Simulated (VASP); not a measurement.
# CaMg (P4/mmm) in VASP: single point with r2SCAN

Aim: the single point of CaMg with r2SCAN.

Program: VASP 6.6.1. These are calculated values, not measurements. Logs are shortened: lines on timing, memory, paths and dates and some standing lists are left out, and cuts for length are marked.

## 1. The cell of the first run

It takes space group P4/mmm (No. 123, tetragonal). The conventional cell has a = 3.604 Å, b = 3.604 Å, c = 4.753 Å, α = 90.00°, β = 90.00°, γ = 90.00°. Ca (site symmetry 4/mmm) has 8 Mg at 3.48 Å and 6 Ca at 3.60 to 4.75 Å within 4.8 Å. Within 4.8 Å of Mg (site symmetry 4/mmm) lie 8 Ca at 3.48 Å and 6 Mg at 3.60 to 4.75 Å.

## 2. Single point, r2SCAN

POSCAR

```
CaMg
1.0
    3.6038431626      0.0000000000      0.0000000000
    0.0000000000      3.6038431626      0.0000000000
    0.0000000000      0.0000000000      4.7525658581
Ca Mg
1 1
Direct
    0.0000000000      0.0000000000      0.0000000000
    0.5000000000      0.5000000000      0.5000000000
```

INCAR.step1

```
SYSTEM = CaMg
ALGO = Normal ; EDIFF = 1E-5
ENCUT = 660 ; GGA = PE
GGA_COMPAT = .False. ; ISMEAR = 1
LASPH = .True. ; LCHARG = .False.
LREAL = .False. ; LWAVE = .True.
NBANDS = 13 ; NELM = 120
PREC = Accurate ; SIGMA = 0.1
```

INCAR.step2

```
SYSTEM = CaMg
ALGO = Normal ; EDIFF = 1E-6
ENCUT = 660 ; GGA_COMPAT = .False.
ISIF = 2 ; ISMEAR = 1
ISTART = 1 ; LASPH = .True.
LCHARG = .False. ; LMIXTAU = .True.
LREAL = .False. ; LWAVE = .False.
METAGGA = R2SCAN ; NBANDS = 13
NELM = 120 ; PREC = Accurate
SIGMA = 0.1
```

KPOINTS

```
k-points
0
Gamma
  7 7 5
  0 0 0
```

Potentials or basis: VASP PAW PBE potentials, release 64 (Ca_sv, Mg).

Run with:

```sh
$ cat potpaw_PBE.64/Ca_sv/POTCAR potpaw_PBE.64/Mg/POTCAR > POTCAR
$ cp INCAR.step1 INCAR
$ mpirun -np 1 vasp_std > vasp.out
$ cp INCAR.step2 INCAR
$ mpirun -np 1 vasp_std > vasp.out
```

OUTCAR:

```text
SYSTEM = CaMg
   EDIFF = 1E-6
   ENCUT = 660
   ISIF = 2
   ISMEAR = 1
   ISTART = 1
   LASPH = .True.
   LREAL = .False.
   METAGGA = R2SCAN
   NELM = 120
   PREC = Accurate

 ion  position               nearest neighbor table
   1  0.000  0.000  0.000-
   2  0.500  0.500  0.500-

  LATTYP: Found a simple tetragonal cell.
 ALAT       =     3.6038431626
 C/A-ratio  =     1.3187493583

  Lattice vectors:

 A1 = (   3.6038431626,   0.0000000000,   0.0000000000)
 A2 = (   0.0000000000,   3.6038431626,   0.0000000000)
 A3 = (   0.0000000000,   0.0000000000,   4.7525658581)

Analysis of symmetry for initial positions (statically):
=====================================================================
 Subroutine PRICEL returns:
 Original cell was already a primitive cell.

 Routine SETGRP: Setting up the symmetry group for a
 simple tetragonal supercell.

 Subroutine GETGRP returns: Found 16 space group operations
 (whereof 16 operations were pure point group operations)
 out of a pool of 16 trial point group operations.

The static configuration has the point symmetry D_4h.

Analysis of symmetry for dynamics (positions and initial velocities):
=====================================================================
 Subroutine PRICEL returns:
 Original cell was already a primitive cell.

 Routine SETGRP: Setting up the symmetry group for a
 simple tetragonal supercell.

 Subroutine GETGRP returns: Found 16 space group operations
 (whereof 16 operations were pure point group operations)
 out of a pool of 16 trial point group operations.

The dynamic configuration has the point symmetry D_4h.

 Subroutine INISYM returns: Found 16 space group operations
 (whereof 16 operations are pure point group operations),
 and found     1 'primitive' translations

----------------------------------------------------------------------------------------

                                     Primitive cell

  volume of cell :      61.7248

  direct lattice vectors                    reciprocal lattice vectors
     3.603843163  0.000000000  0.000000000     0.277481554  0.000000000  0.000000000
     0.000000000  3.603843163  0.000000000     0.000000000  0.277481554  0.000000000
     0.000000000  0.000000000  4.752565858     0.000000000  0.000000000  0.210412655

  length of vectors
     3.603843163  3.603843163  4.752565858     0.277481554  0.277481554  0.210412655

  position of ions in fractional coordinates (direct lattice)
     0.000000000  0.000000000  0.000000000
     0.500000000  0.500000000  0.500000000

  ion indices of the primitive-cell ions
   primitive index   ion index
                 1           1
                 2           2

----------------------------------------------------------------------------------------

 KPOINTS: k-points

Automatic generation of k-mesh.
 Grid dimensions read from file:
 generate k-points for:    7    7    5

 Generating k-lattice:

  Cartesian coordinates                     Fractional coordinates (reciprocal lattice)
     0.039640222  0.000000000  0.000000000     0.142857143  0.000000000  0.000000000
     0.000000000  0.039640222  0.000000000     0.000000000  0.142857143  0.000000000
     0.000000000  0.000000000  0.042082531     0.000000000  0.000000000  0.200000000

  Length of vectors
     0.039640222  0.039640222  0.042082531

  Shift w.r.t. Gamma in fractional coordinates (k-lattice)
     0.000000000  0.000000000  0.000000000

 Subroutine IBZKPT returns following result:
 ===========================================

 Found     30 irreducible k-points:

 Following reciprocal coordinates:
            Coordinates               Weight
  0.000000  0.000000  0.000000      1.000000
  0.142857  0.000000  0.000000      4.000000
  0.285714  0.000000  0.000000      4.000000
  0.428571  0.000000  0.000000      4.000000
  0.142857  0.142857  0.000000      4.000000
  0.285714  0.142857  0.000000      8.000000
[... 16 lines left out ...]
  0.285714  0.000000  0.400000      8.000000
  0.428571  0.000000  0.400000      8.000000
 [... further k-points ...]
   k-points           NKPTS =     30   k-points in BZ     NKDIM =     30   number of bands    NBANDS=     13
   number of dos      NEDOS =    301   number of ions     NIONS =      2
   total plane-waves  NPLWV =  36000
   dimension x,y,z NGX =    30 NGY =   30 NGZ =   40
   dimension x,y,z NGXF=    60 NGYF=   60 NGZF=   80
   ions per type =               1   1
   NGX,Y,Z   is equivalent  to a cutoff of  13.84, 13.84, 13.99 a.u.
   NGXF,Y,Z  is equivalent  to a cutoff of  27.68, 27.68, 27.98 a.u.
 SYSTEM =  CaMg
   PREC   = accura    normal or accurate (medium, high low for compatibility)
   ISTART =      1    job   : 0-new  1-cont  2-samecut
   ICHARG =      0    charge: 1-file 2-atom 10-const
   ISPIN  =      1    spin polarized calculation?
   LNONCOLLINEAR =      F non collinear calculations
   LSORBIT =      F    spin-orbit coupling
   LASPH  =      T    aspherical Exc in radial PAW
   ENCUT  =  660.0 eV  48.51 Ry    6.96 a.u.   7.55  7.55  9.96*2*pi/ulx,y,z
   NELM   =    120;   NELMIN=  2; NELMDL=  0     # of ELM steps
   EDIFF  = 0.1E-05   stopping-criterion for ELM
   LREAL  =      F    real-space projection
   EDIFFG = 0.1E-04   stopping-criterion for IOM
   NSW    =      0    number of steps for IOM
   IBRION =     -1    ionic relax: 0-MD 1-quasi-New 2-CG
   NFREE  =      0    steps in history (QN), initial steepest desc. (CG)
   ISIF   =      2    stress and relaxation
   ISYM   =      2    0-nonsym 1-usesym 2-fastsym
   POTIM  = 0.5000    time-step for ionic-motion
   TEBEG  =    0.0;   TEEND  =   0.0 temperature during run
   PSTRESS=    0.0 pullay stress
   NELECT =      12.0000    total number of electrons
   NUPDOWN=      -1.0000    fix difference up-down
   EMIN   =  10.00;   EMAX   =-10.00  energy-range for DOS
   EFERMI =   0.00;   METHOD = LEGACY
   ISMEAR =     1;   SIGMA  =   0.10  broadening in eV -4-tet -1-fermi 0-gaus
   EFERMI_NEDOS =   21; number of points for ismear=-14 and -15
   IALGO  =     38    algorithm
   IMIX   =      4    mixing-type and parameters
     AMIX     =   0.40;   BMIX     =  1.00
     AMIX_MAG =   1.60;   BMIX_MAG =  1.00
  volume/ion in A,a.u.               =      30.86       208.27
  Fermi-wavevector in a.u.,A,eV,Ry     =   0.948379  1.792177 12.237390  0.899423
  Thomas-Fermi vector in A             =   2.076562
   LORBIT       =      0    0 simple, 1 ext, 2 COOP (PROOUT), +10 PAW based schemes
   METAGGA = R2SCAN    functional components
   LHFCALC =     F    Hartree Fock is set to
   AEXX    =    0.0000 exact exchange contribution
   IVDW    =     0    specifies the selected vdW correction
   LEPSILON=     F    determine dielectric tensor
   LRPA    =     F    only Hartree local field effects (RPA)
 non-spin polarized calculation
 Methfessel and Paxton  Order N= 1 SIGMA  =   0.10
  energy-cutoff  :      660.00
  volume of cell :       61.72
 maximum number of plane-waves:      2399
 NGX is ok and might be reduce to    30
   NGX = 15   NGY = 15   NGZ = 19

 number of electron      12.0000000 magnetization

 Free energy of the ion-electron system (eV)
  ---------------------------------------------------
  ext. energy  EPLUGINS =         0.00000000
  ---------------------------------------------------
  free energy    TOTEN  =       -11.29513167 eV

  energy without entropy =      -11.29507274  energy(sigma->0) =      -11.29511203

 E-fermi :   2.2849     XC(G=0):  -8.7049

 val. band max:        2.1157083048   @ k =   0.4286   0.2857   0.4000
 cond. band min:       2.3137008199   @ k =   0.4286   0.4286   0.2000
 fundamental gap:      0.1979925151
 Fermi energy:         2.2849453300

 k-point     1 :       0.0000    0.0000    0.0000
  band No.  band energies     occupation
      1     -41.0353      2.00000
      2     -21.1523      2.00000
      3     -21.0894      2.00000
      4     -21.0894      2.00000
      5      -3.2586      2.00000
      6       2.6600     -0.00000
      7       3.5314     -0.00000
      8       3.7782     -0.00000
      9       6.4283      0.00000
     10       6.4283      0.00000
     11       7.1524      0.00000
     12       8.5737      0.00000
     13       8.5737      0.00000

 k-point     2 :       0.1429    0.0000    0.0000
  band No.  band energies     occupation
      1     -41.0327      2.00000
      2     -21.1485      2.00000
      3     -21.1229      2.00000
      4     -21.0864      2.00000
      5      -2.9878      2.00000
      6       2.8472     -0.00000
      7       3.4762     -0.00000
      8       3.6538     -0.00000
      9       6.4855      0.00000
     10       6.5043      0.00000
     11       6.7039      0.00000
     12       7.1854      0.00000
     13       9.1250      0.00000

 k-point     3 :       0.2857    0.0000    0.0000
  band No.  band energies     occupation
      1     -41.0269      2.00000
      2     -21.1974      2.00000
      3     -21.1399      2.00000
      4     -21.0797      2.00000
      5      -2.1978      2.00000
      6       2.4016     -0.06977
      7       3.3355     -0.00000
      8       3.5943     -0.00000
      9       6.0781      0.00000
     10       6.5865      0.00000
     11       6.6198      0.00000
     12       6.7901      0.00000
     13       8.8457      0.00000

 k-point     4 :       0.4286    0.0000    0.0000
  band No.  band energies     occupation
      1     -41.0222      2.00000
      2     -21.2563      2.00000
      3     -21.1329      2.00000
      4     -21.0743      2.00000
      5      -0.9531      2.00000
      6       0.7016      2.00000
      7       3.2109     -0.00000
      8       4.1490     -0.00000
      9       5.7082      0.00000
     10       6.7335      0.00000
     11       7.0222      0.00000
     12       7.2009      0.00000
     13       8.1412      0.00000

 k-point     5 :       0.1429    0.1429    0.0000
  band No.  band energies     occupation
      1     -41.0301      2.00000
      2     -21.1447      2.00000
      3     -21.1212      2.00000
      4     -21.1180      2.00000
      5      -2.7213      2.00000
      6       3.0104     -0.00000
      7       3.4830     -0.00000
      8       3.6356     -0.00000
      9       5.9800      0.00000
     10       6.0628      0.00000
     11       7.1197      0.00000
     12       7.4424      0.00000
     13       7.8244      0.00000
[... 257 lines left out ...]
 k-point    22 :       0.1429    0.0000    0.4000
  band No.  band energies     occupation
      1     -41.0324      2.00000
      2     -21.1599      2.00000
      3     -21.1221      2.00000
      4     -21.0858      2.00000
      5      -1.9080      2.00000
      6      -0.1926      2.00000
      7       4.0300     -0.00000
      8       4.8983      0.00000
      9       5.7508      0.00000
     10       5.9208      0.00000
     11       6.8214      0.00000
     12       8.7758      0.00000
     13       9.9492      0.00000

 k-point    23 :       0.2857    0.0000    0.4000
  band No.  band energies     occupation
      1     -41.0266      2.00000
      2     -21.1961      2.00000
      3     -21.1504      2.00000
      4     -21.0791      2.00000
      5      -1.2413      2.00000
      6       0.5413      2.00000
      7       3.0734     -0.00000
      8       4.0503     -0.00000
      9       5.9562      0.00000
     10       6.1292      0.00000
     11       6.2432      0.00000
     12       8.0154      0.00000
     13       8.8599      0.00000

 k-point    24 :       0.4286    0.0000    0.4000
  band No.  band energies     occupation
      1     -41.0219      2.00000
      2     -21.2547      2.00000
      3     -21.1427      2.00000
      4     -21.0738      2.00000
      5      -0.2554      2.00000
      6       1.4225      2.00000
      7       1.6997      2.00000
      8       3.1774     -0.00000
      9       5.8320      0.00000
     10       6.0991      0.00000
     11       6.3703      0.00000
     12       7.8478      0.00000
     13       8.2985      0.00000

 [... further k-points ...]

------------------------ aborting loop because EDIFF is reached ----------------------------------------

  FORCE on cell =-STRESS in cart. coord.  units (eV):
  Direction    XX          YY          ZZ          XY          YZ          ZX
  --------------------------------------------------------------------------------------
  -------------------------------------------------------------------------------------
  Total        0.1690169      0.1690169      0.1083792      0.0000000     -0.0000000     -0.0000000
  in kB        4.3871324      4.3871324      2.8131741      0.0000000     -0.0000000     -0.0000000
  external PRESSURE =       3.8624796 kB  Pullay stress =       0.0000000 kB

 VOLUME and BASIS-vectors are now :
 -----------------------------------------------------------------------------
  energy-cutoff  :      660.00
  volume of cell :       61.72
      direct lattice vectors                 reciprocal lattice vectors
     3.603843163  0.000000000  0.000000000     0.277481554  0.000000000  0.000000000
     0.000000000  3.603843163  0.000000000     0.000000000  0.277481554  0.000000000
     0.000000000  0.000000000  4.752565858     0.000000000  0.000000000  0.210412655

 POSITION                                       TOTAL-FORCE (eV/Angst)
 -----------------------------------------------------------------------------------
      0.00000      0.00000      0.00000         0.000000      0.000000      0.000000
      1.80192      1.80192      2.37628         0.000000      0.000000      0.000000
 -----------------------------------------------------------------------------------
    total drift:                                0.000000     -0.000000     -0.000000

  FREE ENERGIE OF THE ION-ELECTRON SYSTEM (eV)
  ---------------------------------------------------
  free  energy   TOTEN  =       -11.2951316692 eV

  energy  without entropy=      -11.2950727366  energy(sigma->0) =      -11.29511203
```

It took 2.1 min on 1 thread of Intel Xeon (Emerald Rapids), shared host; peak memory 0.21 GiB.

Results:

- Free energy: -11.2951 eV
- Pressure: 0.4 GPa
- Band gap on the k mesh: zero (bands 6 and 7 overlap by 1.31 eV)

Caveat: the PAW data sets were made with another functional, which shifts forces and pressure a little.

The gap in the log of VASP goes by the Fermi energy; the results here count the filled bands.